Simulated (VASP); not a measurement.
Calculation: PBE GGA, VASP's PBE PAW potentials (set 64) (plane waves; VASP).

VASP input:

**POSCAR**
```
Ga32As31O
1
   11.5222104212    -0.0000000000    -0.0000000000
   -0.0000000000    11.5222104212     0.0000000000
    0.0000000000     0.0000000000    11.5222104212
Ga As O
32 31 1
Direct
  0.5000000000   0.0000000000   0.0000000000
  0.7500000000   0.2500000000   0.0000000000
  0.7500000000   0.0000000000   0.2500000000
  0.0000000000   0.0000000000   0.0000000000
  0.2500000000   0.2500000000   0.0000000000
  0.5000000000   0.5000000000   0.0000000000
  0.7500000000   0.7500000000   0.0000000000
  0.2500000000   0.0000000000   0.2500000000
  0.5017910000   0.2543520000   0.2512100000
  0.7456170000   0.4962150000   0.2506040000
  0.5000000000   0.0000000000   0.5000000000
  0.7462370000   0.2480720000   0.4963340000
  0.7500000000   0.0000000000   0.7500000000
  0.0000000000   0.5000000000   0.0000000000
  0.2500000000   0.7500000000   0.0000000000
  0.0000000000   0.2500000000   0.2500000000
  0.2500000000   0.5000000000   0.2500000000
  0.5000000000   0.7500000000   0.2500000000
  0.0000000000   0.0000000000   0.5000000000
  0.2500000000   0.2500000000   0.5000000000
  0.4981490000   0.5003530000   0.4965860000
  0.7500000000   0.7500000000   0.5000000000
  0.2500000000   0.0000000000   0.7500000000
  0.5000000000   0.2500000000   0.7500000000
  0.7500000000   0.5000000000   0.7500000000
  0.0000000000   0.7500000000   0.2500000000
  0.0000000000   0.5000000000   0.5000000000
  0.2500000000   0.7500000000   0.5000000000
  0.0000000000   0.2500000000   0.7500000000
  0.2500000000   0.5000000000   0.7500000000
  0.5000000000   0.7500000000   0.7500000000
  0.0000000000   0.7500000000   0.7500000000
  0.6250000000   0.1250000000   0.1250000000
  0.8750000000   0.3750000000   0.1250000000
  0.8750000000   0.1250000000   0.3750000000
  0.1250000000   0.1250000000   0.1250000000
  0.3750000000   0.3750000000   0.1250000000
  0.6250000000   0.6250000000   0.1250000000
  0.8750000000   0.8750000000   0.1250000000
  0.3750000000   0.1250000000   0.3750000000
  0.8750000000   0.6250000000   0.3750000000
  0.6250000000   0.1250000000   0.6250000000
  0.8750000000   0.3750000000   0.6250000000
  0.8750000000   0.1250000000   0.8750000000
  0.1250000000   0.6250000000   0.1250000000
  0.3750000000   0.8750000000   0.1250000000
  0.1250000000   0.3750000000   0.3750000000
  0.3750000000   0.6250000000   0.3750000000
  0.6250000000   0.8750000000   0.3750000000
  0.1250000000   0.1250000000   0.6250000000
  0.3750000000   0.3750000000   0.6250000000
  0.6250000000   0.6250000000   0.6250000000
  0.8750000000   0.8750000000   0.6250000000
  0.3750000000   0.1250000000   0.8750000000
  0.6250000000   0.3750000000   0.8750000000
  0.8750000000   0.6250000000   0.8750000000
  0.1250000000   0.8750000000   0.3750000000
  0.1250000000   0.6250000000   0.6250000000
  0.3750000000   0.8750000000   0.6250000000
  0.1250000000   0.3750000000   0.8750000000
  0.3750000000   0.6250000000   0.8750000000
  0.6250000000   0.8750000000   0.8750000000
  0.1250000000   0.8750000000   0.8750000000
  0.6207370000   0.3718100000   0.3762860000
```

### INCAR
```
SYSTEM = Ga32As31O
PREC = Normal
ENCUT = 400
EDIFF = 1E-5
NELM = 100
ALGO = Fast
LREAL = Auto
LASPH = .TRUE.
ISMEAR = 0
SIGMA = 0.05
GGA = PE
LMAXMIX = 4
LWAVE = .FALSE.
LCHARG = .FALSE.
NELMIN = 4
ISYM = 0
NELECT = 260.0
IBRION = 2
ISIF = 2
NSW = 60
EDIFFG = -0.03
```

KPOINTS:
```
Automatic
0
Gamma
1 1 1
```

POTCAR, in this order: Ga As O (PBE.64 set). Program: vasp_gam.

Output of the run:

**OUTCAR**
```
 ion  position               nearest neighbor table
   1  0.500  0.000  0.000-  33 2.49  46 2.49  54 2.49  62 2.49
   2  0.750  0.250  0.000-  33 2.49  34 2.49  44 2.49  55 2.49
   3  0.750  0.000  0.250-  33 2.49  35 2.49  39 2.49  49 2.49
   4  0.000  0.000  0.000-  36 2.49  39 2.49  44 2.49  63 2.49
   5  0.250  0.250  0.000-  36 2.49  37 2.49  54 2.49  60 2.49
   6  0.500  0.500  0.000-  37 2.49  38 2.49  55 2.49  61 2.49
   7  0.750  0.750  0.000-  38 2.49  39 2.49  56 2.49  62 2.49
   8  0.250  0.000  0.250-  36 2.49  40 2.49  46 2.49  57 2.49
   9  0.502  0.254  0.251-  64 2.41  37 2.49  33 2.52  40 2.53
  10  0.746  0.496  0.251-  64 2.49  38 2.50  34 2.50  41 2.55
  11  0.500  0.000  0.500-  40 2.49  42 2.49  49 2.49  59 2.49
  12  0.746  0.248  0.496-  64 2.46  42 2.48  35 2.48  43 2.56
  13  0.750  0.000  0.750-  42 2.49  44 2.49  53 2.49  62 2.49
  14  0.000  0.500  0.000-  34 2.49  45 2.49  56 2.49  60 2.49
  15  0.250  0.750  0.000-  45 2.49  46 2.49  61 2.49  63 2.49
  16  0.000  0.250  0.250-  34 2.49  35 2.49  36 2.49  47 2.49
  17  0.250  0.500  0.250-  37 2.49  45 2.49  47 2.49  48 2.49
  18  0.500  0.750  0.250-  38 2.49  46 2.49  48 2.49  49 2.49
  19  0.000  0.000  0.500-  35 2.49  50 2.49  53 2.49  57 2.49
  20  0.250  0.250  0.500-  40 2.49  47 2.49  50 2.49  51 2.49
  21  0.498  0.500  0.497-  48 2.46  64 2.47  51 2.51  52 2.53
  22  0.750  0.750  0.500-  41 2.49  49 2.49  52 2.49  53 2.49
  23  0.250  0.000  0.750-  50 2.49  54 2.49  59 2.49  63 2.49
  24  0.500  0.250  0.750-  42 2.49  51 2.49  54 2.49  55 2.49
  25  0.750  0.500  0.750-  43 2.49  52 2.49  55 2.49  56 2.49
  26  0.000  0.750  0.250-  39 2.49  41 2.49  45 2.49  57 2.49
  27  0.000  0.500  0.500-  41 2.49  43 2.49  47 2.49  58 2.49
  28  0.250  0.750  0.500-  48 2.49  57 2.49  58 2.49  59 2.49
  29  0.000  0.250  0.750-  43 2.49  44 2.49  50 2.49  60 2.49
  30  0.250  0.500  0.750-  51 2.49  58 2.49  60 2.49  61 2.49
  31  0.500  0.750  0.750-  52 2.49  59 2.49  61 2.49  62 2.49
  32  0.000  0.750  0.750-  53 2.49  56 2.49  58 2.49  63 2.49
  33  0.625  0.125  0.125-   1 2.49   2 2.49   3 2.49   9 2.52
  34  0.875  0.375  0.125-   2 2.49  14 2.49  16 2.49  10 2.50
  35  0.875  0.125  0.375-  12 2.48   3 2.49  16 2.49  19 2.49
  36  0.125  0.125  0.125-   4 2.49   5 2.49   8 2.49  16 2.49
  37  0.375  0.375  0.125-   9 2.49   6 2.49   5 2.49  17 2.49
  38  0.625  0.625  0.125-   6 2.49   7 2.49  18 2.49  10 2.50
  39  0.875  0.875  0.125-   3 2.49   4 2.49   7 2.49  26 2.49
  40  0.375  0.125  0.375-   8 2.49  11 2.49  20 2.49   9 2.53
  41  0.875  0.625  0.375-  22 2.49  26 2.49  27 2.49  10 2.55
  42  0.625  0.125  0.625-  12 2.48  11 2.49  13 2.49  24 2.49
  43  0.875  0.375  0.625-  25 2.49  27 2.49  29 2.49  12 2.56
  44  0.875  0.125  0.875-   2 2.49   4 2.49  13 2.49  29 2.49
  45  0.125  0.625  0.125-  14 2.49  15 2.49  17 2.49  26 2.49
  46  0.375  0.875  0.125-   1 2.49   8 2.49  15 2.49  18 2.49
  47  0.125  0.375  0.375-  16 2.49  17 2.49  20 2.49  27 2.49
  48  0.375  0.625  0.375-  21 2.46  18 2.49  17 2.49  28 2.49
  49  0.625  0.875  0.375-   3 2.49  11 2.49  18 2.49  22 2.49
  50  0.125  0.125  0.625-  19 2.49  20 2.49  23 2.49  29 2.49
  51  0.375  0.375  0.625-  20 2.49  24 2.49  30 2.49  21 2.51
  52  0.625  0.625  0.625-  22 2.49  25 2.49  31 2.49  21 2.53
  53  0.875  0.875  0.625-  13 2.49  19 2.49  22 2.49  32 2.49
  54  0.375  0.125  0.875-   1 2.49   5 2.49  23 2.49  24 2.49
  55  0.625  0.375  0.875-   2 2.49   6 2.49  24 2.49  25 2.49
  56  0.875  0.625  0.875-   7 2.49  14 2.49  25 2.49  32 2.49
  57  0.125  0.875  0.375-   8 2.49  19 2.49  26 2.49  28 2.49
  58  0.125  0.625  0.625-  27 2.49  28 2.49  30 2.49  32 2.49
  59  0.375  0.875  0.625-  11 2.49  23 2.49  28 2.49  31 2.49
  60  0.125  0.375  0.875-   5 2.49  14 2.49  29 2.49  30 2.49
  61  0.375  0.625  0.875-   6 2.49  15 2.49  30 2.49  31 2.49
  62  0.625  0.875  0.875-   1 2.49   7 2.49  13 2.49  31 2.49
  63  0.125  0.875  0.875-   4 2.49  15 2.49  23 2.49  32 2.49
  64  0.621  0.372  0.376-   9 2.41  12 2.46  21 2.47  10 2.49
 Subroutine IBZKPT returns following result:
 Found      1 irreducible k-points:

 Following reciprocal coordinates:
            Coordinates               Weight
  0.000000  0.000000  0.000000      1.000000
   k-points           NKPTS =      1   k-points in BZ     NKDIM =      1   number of bands    NBANDS=    163
   number of dos      NEDOS =    301   number of ions     NIONS =     64
   total plane-waves  NPLWV = 175616
   dimension x,y,z NGX =    56 NGY =   56 NGZ =   56
...
```

File OSZICAR:
```
...
   1 F= -.25230692E+03 E0= -.25230689E+03  d E =-.252307E+03
       N       E                     dE             d eps       ncg     rms          rms(c)
DAV:   1    -0.252602964486E+03   -0.29604E+00   -0.27238E+00   348   0.305E+00    0.649E-01
RMM:   2    -0.252616796670E+03   -0.13832E-01   -0.26530E-01   330   0.833E-01    0.550E-01
RMM:   3    -0.252614134726E+03    0.26619E-02   -0.32039E-02   340   0.301E-01    0.261E-01
RMM:   4    -0.252613424605E+03    0.71012E-03   -0.89858E-03   328   0.156E-01    0.942E-02
RMM:   5    -0.252613416215E+03    0.83898E-05   -0.28787E-03   340   0.705E-02    0.527E-02
RMM:   6    -0.252613405314E+03    0.10901E-04   -0.47244E-04   332   0.347E-02    0.214E-02
RMM:   7    -0.252613412680E+03   -0.73655E-05   -0.93048E-05   284   0.165E-02
   2 F= -.25261341E+03 E0= -.25261338E+03  d E =-.306490E+00
       N       E                     dE             d eps       ncg     rms          rms(c)
DAV:   1    -0.252915990324E+03   -0.30259E+00   -0.17987E+01   334   0.796E+00    0.173E+00
RMM:   2    -0.253015332742E+03   -0.99342E-01   -0.19976E+00   330   0.225E+00    0.136E+00
RMM:   3    -0.253001397431E+03    0.13935E-01   -0.22434E-01   352   0.774E-01    0.795E-01
RMM:   4    -0.252993799358E+03    0.75981E-02   -0.82009E-02   328   0.455E-01    0.306E-01
RMM:   5    -0.252991723973E+03    0.20754E-02   -0.18540E-02   337   0.185E-01    0.109E-01
RMM:   6    -0.252991902239E+03   -0.17827E-03   -0.25121E-03   340   0.769E-02    0.597E-02
RMM:   7    -0.252991967825E+03   -0.65586E-04   -0.82686E-04   328   0.476E-02    0.396E-02
RMM:   8    -0.252991939526E+03    0.28298E-04   -0.22868E-04   304   0.214E-02    0.762E-03
RMM:   9    -0.252991944467E+03   -0.49407E-05   -0.53925E-05   231   0.986E-03
   3 F= -.25299194E+03 E0= -.25299188E+03  d E =-.685022E+00
       N       E                     dE             d eps       ncg     rms          rms(c)
DAV:   1    -0.253086791919E+03   -0.94852E-01   -0.54749E+00   348   0.445E+00    0.833E-01
RMM:   2    -0.253117174510E+03   -0.30383E-01   -0.44012E-01   326   0.117E+00    0.481E-01
RMM:   3    -0.253119083285E+03   -0.19088E-02   -0.63388E-02   343   0.441E-01    0.261E-01
RMM:   4    -0.253118422057E+03    0.66123E-03   -0.10383E-02   328   0.190E-01    0.115E-01
RMM:   5    -0.253118403406E+03    0.18651E-04   -0.34481E-03   338   0.951E-02    0.556E-02
RMM:   6    -0.253118426716E+03   -0.23311E-04   -0.70793E-04   352   0.465E-02    0.222E-02
RMM:   7    -0.253118434690E+03   -0.79734E-05   -0.16081E-04   325   0.216E-02    0.759E-03
RMM:   8    -0.253118434173E+03    0.51693E-06   -0.29578E-05   221   0.913E-03
   4 F= -.25311843E+03 E0= -.25311834E+03  d E =-.126490E+00
       N       E                     dE             d eps       ncg     rms          rms(c)
DAV:   1    -0.253124990772E+03   -0.65561E-02   -0.93656E-01   361   0.185E+00    0.341E-01
RMM:   2    -0.253130252394E+03   -0.52616E-02   -0.75464E-02   326   0.488E-01    0.202E-01
RMM:   3    -0.253130569243E+03   -0.31685E-03   -0.10881E-02   343   0.184E-01    0.107E-01
RMM:   4    -0.253130451714E+03    0.11753E-03   -0.18198E-03   328   0.800E-02    0.455E-02
RMM:   5    -0.253130448803E+03    0.29112E-05   -0.57835E-04   338   0.392E-02    0.223E-02
RMM:   6    -0.253130452334E+03   -0.35308E-05   -0.11473E-04   303   0.189E-02    0.918E-03
RMM:   7    -0.253130453146E+03   -0.81204E-06   -0.23502E-05   212   0.853E-03
   5 F= -.25313045E+03 E0= -.25313033E+03  d E =-.138509E+00
       N       E                     dE             d eps       ncg     rms          rms(c)
DAV:   1    -0.253152919677E+03   -0.22467E-01   -0.32555E+00   334   0.361E+00    0.578E-01
RMM:   2    -0.253169987552E+03   -0.17068E-01   -0.19809E-01   326   0.809E-01    0.174E-01
RMM:   3    -0.253172067588E+03   -0.20800E-02   -0.26288E-02   339   0.313E-01    0.112E-01
RMM:   4    -0.253172038104E+03    0.29483E-04   -0.32446E-03   329   0.115E-01    0.549E-02
RMM:   5    -0.253172077900E+03   -0.39795E-04   -0.85594E-04   331   0.556E-02    0.208E-02
RMM:   6    -0.253172089553E+03   -0.11653E-04   -0.19864E-04   333   0.243E-02    0.146E-02
RMM:   7    -0.253172092164E+03   -0.26105E-05   -0.37555E-05   236   0.115E-02
   6 F= -.25317209E+03 E0= -.25317198E+03  d E =-.416390E-01
       N       E                     dE             d eps       ncg     rms          rms(c)
DAV:   1    -0.253173074224E+03   -0.98467E-03   -0.50402E-01   345   0.142E+00    0.226E-01
RMM:   2    -0.253175724333E+03   -0.26501E-02   -0.30716E-02   326   0.319E-01    0.692E-02
RMM:   3    -0.253176047992E+03   -0.32366E-03   -0.40854E-03   338   0.124E-01    0.437E-02
RMM:   4    -0.253176046287E+03    0.17056E-05   -0.50826E-04   328   0.456E-02    0.224E-02
RMM:   5    -0.253176052000E+03   -0.57137E-05   -0.13846E-04   329   0.224E-02    0.822E-03
RMM:   6    -0.253176053694E+03   -0.16932E-05   -0.30475E-05   226   0.983E-03
   7 F= -.25317605E+03 E0= -.25317594E+03  d E =-.456005E-01
       N       E                     dE             d eps       ncg     rms          rms(c)
DAV:   1    -0.253181098366E+03   -0.50464E-02   -0.85281E-01   334   0.187E+00    0.295E-01
RMM:   2    -0.253185409457E+03   -0.43111E-02   -0.50979E-02   326   0.414E-01    0.927E-02
RMM:   3    -0.253185869545E+03   -0.46009E-03   -0.65203E-03   346   0.158E-01    0.593E-02
RMM:   4    -0.253185839084E+03    0.30461E-04   -0.73729E-04   329   0.561E-02    0.252E-02
RMM:   5    -0.253185852385E+03   -0.13301E-04   -0.20191E-04   331   0.267E-02    0.103E-02
RMM:   6    -0.253185851004E+03    0.13806E-05   -0.42817E-05   247   0.118E-02
   8 F= -.25318585E+03 E0= -.25318576E+03  d E =-.979731E-02
       N       E                     dE             d eps       ncg     rms          rms(c)
DAV:   1    -0.253185923303E+03   -0.70918E-04   -0.18393E-02   396   0.275E-01    0.443E-02
RMM:   2    -0.253186022758E+03   -0.99456E-04   -0.11372E-03   326   0.626E-02    0.139E-02
RMM:   3    -0.253186032867E+03   -0.10109E-04   -0.14263E-04   325   0.238E-02    0.885E-03
RMM:   4    -0.253186032305E+03    0.56201E-06   -0.17161E-05   204   0.857E-03
   9 F= -.25318603E+03 E0= -.25318594E+03  d E =-.997861E-02
       N       E                     dE             d eps       ncg     rms          rms(c)
DAV:   1    -0.253186638441E+03   -0.60557E-03   -0.18699E-01   334   0.857E-01    0.123E-01
RMM:   2    -0.253187498765E+03   -0.86032E-03   -0.10047E-02   326   0.177E-01    0.437E-02
RMM:   3    -0.253187542696E+03   -0.43931E-04   -0.10825E-03   342   0.662E-02    0.254E-02
RMM:   4    -0.253187539858E+03    0.28381E-05   -0.14484E-04   324   0.242E-02    0.150E-02
RMM:   5    -0.253187538292E+03    0.15665E-05   -0.45332E-05   258   0.126E-02
  10 F= -.25318754E+03 E0= -.25318745E+03  d E =-.150599E-02
       N       E                     dE             d eps       ncg     rms          rms(c)
DAV:   1    -0.253187531486E+03    0.83725E-05   -0.14073E-02   356   0.236E-01    0.345E-02
RMM:   2    -0.253187600002E+03   -0.68516E-04   -0.79236E-04   326   0.501E-02    0.124E-02
RMM:   3    -0.253187604289E+03   -0.42874E-05   -0.88880E-05   280   0.190E-02    0.750E-03
RMM:   4    -0.253187604199E+03    0.90291E-07   -0.11622E-05   198   0.692E-03
  11 F= -.25318760E+03 E0= -.25318751E+03  d E =-.157189E-02
       N       E                     dE             d eps       ncg     rms          rms(c)
DAV:   1    -0.253187483314E+03    0.12098E-03   -0.18621E-01   334   0.796E-01    0.104E-01
RMM:   2    -0.253188209387E+03   -0.72607E-03   -0.80885E-03   326   0.143E-01    0.300E-02
RMM:   3    -0.253188231292E+03   -0.21905E-04   -0.73609E-04   343   0.535E-02    0.202E-02
RMM:   4    -0.253188229476E+03    0.18157E-05   -0.91754E-05   275   0.189E-02
  12 F= -.25318823E+03 E0= -.25318813E+03  d E =-.625277E-03
```

File OUTCAR:
```
------------------------ aborting loop because EDIFF is reached ----------------------------------------
  FORCE on cell =-STRESS in cart. coord.  units (eV):
  Direction    XX          YY          ZZ          XY          YZ          ZX
  --------------------------------------------------------------------------------------
  Total       29.0908219     29.0880603     29.0919872     -0.0065145     -0.0539567     -0.0303605
  in kB       30.4690678     30.4661754     30.4702883     -0.0068231     -0.0565130     -0.0317989
  external PRESSURE =      30.4685105 kB  Pullay stress =       0.0000000 kB
  volume of cell :     1529.70
      direct lattice vectors                 reciprocal lattice vectors
    11.522210421  0.000000000  0.000000000     0.086788903  0.000000000  0.000000000
     0.000000000 11.522210421  0.000000000     0.000000000  0.086788903  0.000000000
     0.000000000  0.000000000 11.522210421     0.000000000  0.000000000  0.086788903
  FREE ENERGIE OF THE ION-ELECTRON SYSTEM (eV)
  ---------------------------------------------------
  free  energy   TOTEN  =      -253.1882294760 eV

  energy  without entropy=     -253.1880378680  energy(sigma->0) =     -253.18813367

 reached required accuracy - stopping structural energy minimisation
```
(Selected blocks of OUTCAR.)

### CONTCAR
```
Ga32As31O
   1.00000000000000
    11.5222104212000005    0.0000000000000000    0.0000000000000000
     0.0000000000000000   11.5222104212000005    0.0000000000000000
     0.0000000000000000    0.0000000000000000   11.5222104212000005
  Ga              As              O
    32    31     1
Direct
     0.5001267049578633    0.0030322306806812    0.0029105286643980
     0.7489888536155408    0.2507356153142979    0.0009381014573368
     0.7489805103675735    0.0009667947652008    0.2506517872834563
     0.0003856894099485    0.9997064241754460    0.9997221531080229
     0.2528259401667691    0.2501862599332773    0.0028969537393636
     0.5007028309169242    0.4991230849683166    0.0008155215021613
     0.7498870277178526    0.7471269985613568    0.0026737729536440
     0.2527233991163364    0.0028253599545428    0.2501385049920445
     0.5149751972933764    0.2652015018545710    0.2652870004214521
     0.7344006107117272    0.4845803414569710    0.2648595914015355
     0.5005835232421957    0.0007743464924603    0.4990003774302449
     0.7339102340427236    0.2645318169299384    0.4844918449487532
     0.7499044501448087    0.0026594310030819    0.7471983700983986
     0.9969925376616320    0.4999568743116858    0.0027005316482799
     0.2496650751243842    0.7504662433992282    0.9996834669426102
     0.9988709086681116    0.2509082677820708    0.2508924463156511
     0.2507364921495548    0.4991123806258140    0.2506898337673053
     0.5008841913373027    0.7490752076725352    0.2508339289463332
     0.9969939630768899    0.0028323650867116    0.4999095371546771
     0.2507158687228116    0.2507741511280306    0.4990348085773615
     0.5143241654423377    0.4847807020114969    0.4848893296592962
     0.7489848033384358    0.7487264762571121    0.4989696647817565
     0.2496418953750634    0.9997144409595842    0.7504350132683029
     0.5007401877083080    0.2509967060075763    0.7489977368761318
     0.7489770040000423    0.4988783593644217    0.7485205675985515
     0.9969676044025289    0.7471172089283673    0.2501864221215958
     0.9984155088700774    0.4988342544751738    0.4990468377743123
     0.2525915783035715    0.7471187372600293    0.4999252965187406
     0.9968660349427840    0.2501679784224452    0.7469730049403973
     0.2525656735408731    0.4999942864865908    0.7472899861368505
     0.5001529179496755    0.7471263673619004    0.7470873003810149
     0.0002945421656051    0.7502905082600780    0.7503135088044505
     0.6242571091532803    0.1302415015373153    0.1302257280936109
     0.8697625932691848    0.3754742894377822    0.1299939461585354
     0.8696780190502582    0.1300321878242066    0.3754900064134468
     0.1250823747159466    0.1256563237750151    0.1256454469495313
     0.3800641383612018    0.3744732617897510    0.1301161464188079
     0.6254231022820725    0.6198529975351870    0.1299855194238912
     0.8743436133155350    0.8748572542142304    0.1255306562878857
     0.3799838059879723    0.1300877628976762    0.3744626831458687
     0.8695390166430853    0.6196175077343355    0.3741815826085332
     0.6251617646225427    0.1298168333163903    0.6199523670727496
     0.8692308758637152    0.3739143885540744    0.6193596674501308
     0.8743474043783328    0.1255499601027271    0.8748681019446444
     0.1247308600449481    0.6244785009344301    0.1255141065313192
     0.3755850413044306    0.8752114925464652    0.1256100863036139
     0.1248814149682271    0.3750363903298979    0.3749587015311056
     0.3798261165213997    0.6199318045092423    0.3752860633803425
     0.6249838361380862    0.8749956232391518    0.3749602367782322
     0.1247583473092318    0.1255593740929230    0.6244264153901897
     0.3797071241481897    0.3755379551158164    0.6199404324320803
     0.6241500507514340    0.6196918837698581    0.6196618758721772
     0.8743088802139277    0.8749865206820838    0.6243358434150639
     0.3755635623122781    0.1256681795951247    0.8751668050763521
     0.6249814450417477    0.3750004127049915    0.8749543359965820
     0.8742576426577953    0.6243137459839069    0.8749094326910459
     0.1248490133426602    0.8749961706756691    0.3750496045440037
     0.1248706511921030    0.6242680346392364    0.6243239399771392
     0.3754665375568125    0.8748019383393947    0.6243981973676557
     0.1248151314171474    0.3749440999917097    0.8749968182201967
     0.3755236494759627    0.6244632991438027    0.8748304148740809
     0.6249411607940931    0.8750050491041671    0.8750543454059824
     0.1249592802482593    0.8750136148649704    0.8750008456085803
     0.6237215124345065    0.3740019191274640    0.3748659164221913
```

At this cut-off the stress carries a Pulay error, which pulls relaxed volumes low. The cell is charged, with a uniform compensating background: the total energy holds no correction for the interaction of the charge with its periodic images, and the pressure of such a cell depends on the arbitrary zero of the potential, so the printed 30 kB isn't a physical stress of the defect. The supercell is sampled at Γ alone, which is coarse: total energies, pressure and levels can be off, energies of defects by several tenths of an eV.

The cell is a supercell with a defect, built from GaAs (zinc blende): O_As, charge -3. This is the charge set for the whole cell: at so negative a charge, some of the added electrons can sit in the conduction band of GaAs instead of on the defect, so the run doesn't show that O_As binds them all. The run is not spin-polarised, so no state with unpaired spins was tried.
